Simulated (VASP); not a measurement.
OSZICAR of a VASP run on BAs (atoms displaced from the space group 216 structure):

OSZICAR:
```
       N       E                     dE             d eps       ncg     rms          rms(c)
DAV:   1     0.601544573339E+01    0.60154E+01   -0.33636E+03  4192   0.702E+02
DAV:   2    -0.117164597453E+02   -0.17732E+02   -0.16921E+02  6376   0.907E+01
DAV:   3    -0.119235449872E+02   -0.20709E+00   -0.20709E+00  4968   0.119E+01
DAV:   4    -0.119237817270E+02   -0.23674E-03   -0.23674E-03  6240   0.438E-01
DAV:   5    -0.119237818180E+02   -0.91001E-07   -0.91001E-07  4904   0.580E-03    0.478E+00
DAV:   6    -0.113890916791E+02    0.53469E+00   -0.17841E+00  4192   0.673E+00    0.237E+00
DAV:   7    -0.113367493984E+02    0.52342E-01   -0.18132E-01  6136   0.258E+00    0.947E-01
DAV:   8    -0.113299804525E+02    0.67689E-02   -0.21911E-02  4392   0.101E+00    0.116E-01
DAV:   9    -0.113302932228E+02   -0.31277E-03   -0.61986E-04  5824   0.197E-01    0.652E-02
DAV:  10    -0.113304823761E+02   -0.18915E-03   -0.30585E-04  5232   0.128E-01    0.165E-02
DAV:  11    -0.113304884797E+02   -0.61036E-05   -0.12108E-05  6496   0.270E-02    0.135E-02
DAV:  12    -0.113304881414E+02    0.33835E-06   -0.25611E-06  4320   0.112E-02
   1 F= -.11330488E+02 E0= -.11330488E+02  d E =-.328594E-11
```

Which electronic solver shows in the log?

It is blocked Davidson (ALGO = Normal, or the opening steps of other solvers). The INCAR had ALGO = Normal.

Can the final energy be trusted as converged?

Self-consistency was reached. It stopped with EDIFF = 1E-6, NELM = 100 (PBE GGA, plane waves, VASP's PBE PAW potentials (set 64)).

The structure comes from a computed database's BAs entry; how it stands against other phases isn't given here. The cell was not relaxed at this level, atoms are displaced from their ideal sites.
